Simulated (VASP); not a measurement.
These are PBEsol GGA, VASP's PBE PAW potentials (set 64) (plane waves; VASP) values and carry that method's errors.

Input for VASP

**KPOINTS**
```
Regular mesh
0
gamma
  9 9 9
```

### INCAR
```
! general
SYSTEM  = CrPd3
PREC    = Accurate
ENCUT   = 300
LREAL   = .FALSE.
LASPH   = .TRUE.

! electronic loop
EDIFF   = 1E-6
NELM    = 100
ALGO    = Normal
LMAXMIX = 4

! smearing
ISMEAR  = 0
SIGMA   = 0.272

! functional
GGA     = PS

! spin
ISPIN   = 2

! ions
ISIF    = 2

! output
LWAVE   = .FALSE.
LCHARG  = .FALSE.
LORBIT  = 11
```

POSCAR:
```
CrPd3
1
    3.8130620000     0.0000000000     0.0000000000
    0.0000000000     3.8130620000     0.0000000000
    0.0000000000     0.0000000000     3.8130620000
Cr Pd
1 3
Direct
  0.0000000000   0.0000000000   0.0000000000
  0.0000000000   0.5000000000   0.5000000000
  0.5000000000   0.0000000000   0.5000000000
  0.5000000000   0.5000000000   0.0000000000
```

POTCAR, in this order: Cr_pv Pd (PBE.64 set). Program: vasp_std. The INCAR's line for the spin-polarised start is left out here.

Output of the run:

**OSZICAR**
```
       N       E                     dE             d eps       ncg     rms          rms(c)
DAV:   1     0.232613050033E+03    0.23261E+03   -0.15944E+04  4228   0.107E+03
DAV:   2    -0.221844620604E+02   -0.25480E+03   -0.24464E+03  4036   0.315E+02
DAV:   3    -0.316312703420E+02   -0.94468E+01   -0.91243E+01  4030   0.662E+01
DAV:   4    -0.318115411271E+02   -0.18027E+00   -0.17991E+00  4762   0.847E+00
DAV:   5    -0.318157308149E+02   -0.41897E-02   -0.41889E-02  4370   0.118E+00    0.222E+01
DAV:   6    -0.408396824242E+02   -0.90240E+01   -0.10745E+02  4095   0.572E+01    0.448E+01
DAV:   7    -0.287230777243E+02    0.12117E+02   -0.41278E+01  4351   0.887E+01    0.108E+01
DAV:   8    -0.283705724119E+02    0.35251E+00   -0.21512E+00  3789   0.107E+01    0.483E+00
DAV:   9    -0.284346117456E+02   -0.64039E-01   -0.46013E-01  4147   0.386E+00    0.265E+00
DAV:  10    -0.284685732676E+02   -0.33962E-01   -0.10419E-01  4635   0.250E+00    0.149E+00
DAV:  11    -0.284570799744E+02    0.11493E-01   -0.37183E-02  4265   0.171E+00    0.892E-01
DAV:  12    -0.284607418538E+02   -0.36619E-02   -0.33306E-03  4250   0.494E-01    0.468E-01
DAV:  13    -0.284619635281E+02   -0.12217E-02   -0.21387E-03  4461   0.384E-01    0.879E-02
DAV:  14    -0.284620133181E+02   -0.49790E-04   -0.10634E-04  4036   0.712E-02    0.289E-02
DAV:  15    -0.284620194832E+02   -0.61652E-05   -0.13225E-05  4301   0.253E-02    0.103E-02
DAV:  16    -0.284620197187E+02   -0.23543E-06   -0.11132E-06  2126   0.753E-03
   1 F= -.28462020E+02 E0= -.28373229E+02  d E =-.177582E+00  mag=     2.6179
```

**OUTCAR**
```
------------------------ aborting loop because EDIFF is reached ----------------------------------------
  FORCE on cell =-STRESS in cart. coord.  units (eV):
  Direction    XX          YY          ZZ          XY          YZ          ZX
  --------------------------------------------------------------------------------------
  Total        1.1091654      1.1091654      1.1091654     -0.0000000      0.0000000     -0.0000000
  in kB       32.0542261     32.0542261     32.0542261     -0.0000000      0.0000000     -0.0000000
  external PRESSURE =      32.0542261 kB  Pullay stress =       0.0000000 kB
  volume of cell :       55.44
      direct lattice vectors                 reciprocal lattice vectors
     3.813062000  0.000000000  0.000000000     0.262256423  0.000000000  0.000000000
     0.000000000  3.813062000  0.000000000     0.000000000  0.262256423  0.000000000
     0.000000000  0.000000000  3.813062000     0.000000000  0.000000000  0.262256423
 POSITION                                       TOTAL-FORCE (eV/Angst)
 -----------------------------------------------------------------------------------
      0.00000      0.00000      0.00000         0.000000      0.000000      0.000000
      0.00000      1.90653      1.90653         0.000000      0.000000      0.000000
      1.90653      0.00000      1.90653         0.000000      0.000000      0.000000
      1.90653      1.90653      0.00000         0.000000      0.000000      0.000000
 -----------------------------------------------------------------------------------
    total drift:                                0.000000     -0.000000     -0.000000
  FREE ENERGIE OF THE ION-ELECTRON SYSTEM (eV)
  ---------------------------------------------------
  free  energy   TOTEN  =       -28.4620197187 eV

  energy  without entropy=      -28.2844381310  energy(sigma->0) =      -28.37322892

 total charge

# of ion       s       p       d       tot
------------------------------------------
    1        0.338   6.250   4.027  10.614
    2        0.545   0.590   8.479   9.613
    3        0.545   0.590   8.479   9.613
    4        0.545   0.590   8.479   9.613
--------------------------------------------------
tot          1.972   8.019  29.462  39.453

 magnetization (x)

# of ion       s       p       d       tot
------------------------------------------
    1        0.016   0.031   2.634   2.681
    2       -0.015  -0.005  -0.049  -0.069
    3       -0.015  -0.005  -0.049  -0.069
    4       -0.015  -0.005  -0.049  -0.069
--------------------------------------------------
tot         -0.028   0.017   2.486   2.475
```
(Selected blocks of OUTCAR.)

At this cut-off the stress carries a Pulay error, which pulls relaxed volumes low. The run has a spin-polarised start. Only Cr was given a starting moment (3 μB, Pd zero), the same in every cell, so the order is ferromagnetic among the Cr atoms; other spin orders were not tried in this run.

The structure comes from a computed database's CrPd3 entry; how it stands against other phases isn't given here. The cell was not relaxed at this level: its lattice was deliberately scaled by 0.98 from the starting structure, which makes the volume 5.9 % smaller.
